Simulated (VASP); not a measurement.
Cl (space group Cmce): computed properties

All values below come from PBEsol GGA, VASP's PBE PAW potentials (set 64) (plane waves; VASP).

```yaml
space_group: Cmce (64)
cell: a = 6.7367 Å, b = 3.9146 Å, c = 8.0204 Å, α = 90.00°, β = 90.00°, γ = 90.00°
volume_per_atom: 26.44 Å³/atom
band gap (over mesh and band path): 2.15 eV
smallest direct gap (over mesh and band path): 2.15 eV
hill_bulk_modulus: 7.4 GPa
hill_shear_modulus: 5.0 GPa
Poisson's ratio: 0.224
band_edge_character: direct, Γ to Γ
density: 2.23 g/cm³
optical Γ-point spectrum: 19, 51, 73, 111, 113, 139, 168, 456, 475 cm⁻¹
```

```yaml
crystal:
  lattice:
    - [3.36837, -1.95728, 0.00000]
    - [3.36837, 1.95728, 0.00000]
    - [0.00000, 0.00000, 8.02035]
  atoms:
    - { symbol: Cl, position: [0.87432, 0.12568, 0.60993] }
    - { symbol: Cl, position: [0.12568, 0.87432, 0.39007] }
    - { symbol: Cl, position: [0.62568, 0.37432, 0.10993] }
    - { symbol: Cl, position: [0.37432, 0.62568, 0.89007] }
```

The structure comes from a computed database's Cl entry (Cmce); how it stands against other phases isn't given here. It was relaxed first, which changed the volume by -6 %. Symmetry was kept, so distortions that lower it aren't found.
